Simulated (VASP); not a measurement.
Calculation: PBE GGA, VASP's PBE PAW potentials (set 64) (plane waves; VASP).

VASP ran on this input.

POSCAR:
```
TiN
2.9735250
  0.0000000000   0.7071068849   0.7071068849
  0.7071068849   0.0000000000   0.7071068849
  0.7071068849   0.7071068849   0.0000000000
Ti N
1 1
Cart
  0.0000000000   0.0000000000   0.0000000000
  0.7071068849   0.7071068849   0.7071068849
```

**KPOINTS**
```
Regular mesh
0
Gamma
9 9 9
```

**INCAR**
```
ENCUT  =  400   ! plane-wave cut-off (eV)
PREC  =  Accurate
LWAVE  =  .FALSE.
LASPH  =  .TRUE.   ! aspherical one-centre terms
SIGMA  =  0.1   ! width (eV)
ISMEAR  =  -1   ! Fermi-Dirac
NELM  =  100   ! most electronic steps
SYSTEM  =  TiN
LMAXMIX  =  4   ! l cut-off of mixed one-centre charges
ALGO  =  Normal   ! blocked Davidson
LCHARG  =  .FALSE.
EDIFF  =  1E-6   ! SCF stop (eV)
LREAL  =  .FALSE.   ! projection in real space or not
GGA  =  PE
ISIF  =  2   ! forces and stress, cell fixed
```

POTCAR, in this order: Ti_sv N (PBE.64 set). Program: vasp_std.

The resulting files:

OSZICAR:
```
       N       E                     dE             d eps       ncg     rms          rms(c)
DAV:   1     0.122596778409E+03    0.12260E+03   -0.76913E+03   844   0.142E+03
DAV:   2    -0.151811027399E+02   -0.13778E+03   -0.13177E+03   924   0.381E+02
DAV:   3    -0.243426827628E+02   -0.91616E+01   -0.90626E+01  1032   0.102E+02
DAV:   4    -0.247279388658E+02   -0.38526E+00   -0.38394E+00  1156   0.200E+01
DAV:   5    -0.247376035562E+02   -0.96647E-02   -0.96629E-02  1076   0.273E+00    0.190E+01
DAV:   6    -0.199040739568E+02    0.48335E+01   -0.30730E+01   992   0.711E+01    0.680E+00
DAV:   7    -0.196543918298E+02    0.24968E+00   -0.29968E+00   980   0.226E+01    0.510E+00
DAV:   8    -0.196993440713E+02   -0.44952E-01   -0.84927E-01   904   0.134E+01    0.343E+00
DAV:   9    -0.196323457189E+02    0.66998E-01   -0.17824E-01   888   0.669E+00    0.103E+00
DAV:  10    -0.196301484327E+02    0.21973E-02   -0.65356E-02   908   0.385E+00    0.611E-01
DAV:  11    -0.196282565856E+02    0.18918E-02   -0.83731E-03   888   0.136E+00    0.119E-01
DAV:  12    -0.196282021654E+02    0.54420E-04   -0.80525E-04  1244   0.418E-01    0.336E-02
DAV:  13    -0.196282035329E+02   -0.13675E-05   -0.79667E-05  1032   0.124E-01    0.131E-02
DAV:  14    -0.196282038505E+02   -0.31760E-06   -0.48671E-06   940   0.271E-02
   1 F= -.19628204E+02 E0= -.19615871E+02  d E =-.246654E-01
```

### OUTCAR
```
------------------------ aborting loop because EDIFF is reached ----------------------------------------
  FORCE on cell =-STRESS in cart. coord.  units (eV):
  Direction    XX          YY          ZZ          XY          YZ          ZX
  --------------------------------------------------------------------------------------
  Total        0.5376369      0.5376369      0.5376369      0.0000000     -0.0000000      0.0000000
  in kB       46.3339915     46.3339915     46.3339915      0.0000000     -0.0000000      0.0000000
  external PRESSURE =      46.3339915 kB  Pullay stress =       0.0000000 kB
  volume of cell :       18.59
      direct lattice vectors                 reciprocal lattice vectors
     0.000000000  2.102600000  2.102600000    -0.237800818  0.237800818  0.237800818
     2.102600000  0.000000000  2.102600000     0.237800818 -0.237800818  0.237800818
     2.102600000  2.102600000  0.000000000     0.237800818  0.237800818 -0.237800818
 POSITION                                       TOTAL-FORCE (eV/Angst)
 -----------------------------------------------------------------------------------
      0.00000      0.00000      0.00000        -0.000000     -0.000000     -0.000000
      2.10260      2.10260      2.10260         0.000000      0.000000      0.000000
 -----------------------------------------------------------------------------------
    total drift:                                0.000000     -0.000000      0.000000
  FREE ENERGIE OF THE ION-ELECTRON SYSTEM (eV)
  ---------------------------------------------------
  free  energy   TOTEN  =       -19.6282038505 eV

  energy  without entropy=      -19.6035384972  energy(sigma->0) =      -19.61587117
```
(Selected blocks of OUTCAR.)

### OUTCAR
```
 val. band max:       11.7083666040   @ k =   0.1111   0.0000   0.0000

 cond. band min:      11.8222806647   @ k =   0.4444   0.2222   0.1111


 Fermi energy:        11.7634698507

 k-point     1 :       0.0000    0.0000    0.0000
  band No.  band energies     occupation
      1     -46.0169      2.00000
      2     -21.9849      2.00000
      3     -21.9849      2.00000
      4     -21.9849      2.00000
      5      -5.4504      2.00000
      6       9.7357      2.00000
      7       9.7357      2.00000
      8       9.7357      2.00000
      9      11.1716      1.99464
     10      11.1716      1.99464
     11      11.1716      1.99464
     12      12.4108      0.00308

 k-point     2 :       0.1111    0.0000    0.0000
  band No.  band energies     occupation
      1     -46.0042      2.00000
      2     -22.0719      2.00000
      3     -21.9920      2.00000
      4     -21.9920      2.00000
      5      -5.2038      2.00000
      6       8.5634      2.00000
      7       8.8693      2.00000
      8       8.8693      2.00000
      9      11.4795      1.88957
     10      11.4795      1.88957
     11      11.7084      1.26875
     12      13.3827      0.00000

 k-point     3 :       0.2222    0.0000    0.0000
  band No.  band energies     occupation
      1     -45.9719      2.00000
      2     -22.2870      2.00000
      3     -22.0099      2.00000
      4     -22.0099      2.00000
      5      -4.5393      2.00000
      6       6.6466      2.00000
      7       7.6479      2.00000
      8       7.6479      2.00000
      9      12.1119      0.05953
     10      12.1119      0.05953
     11      12.3647      0.00488
     12      15.0862      0.00000

 k-point     4 :       0.3333    0.0000    0.0000
  band No.  band energies     occupation
      1     -45.9355      2.00000
      2     -22.5230      2.00000
      3     -22.0302      2.00000
      4     -22.0302      2.00000
      5      -3.6751      2.00000
      6       4.8700      2.00000
...
```

At this cut-off the stress carries a Pulay error, which pulls relaxed volumes low.

The structure comes from a computed database's TiN entry; how it stands against other phases isn't given here. The cell was not relaxed at this level. The electron count is odd and the run is not spin-polarised, which forces a metal.
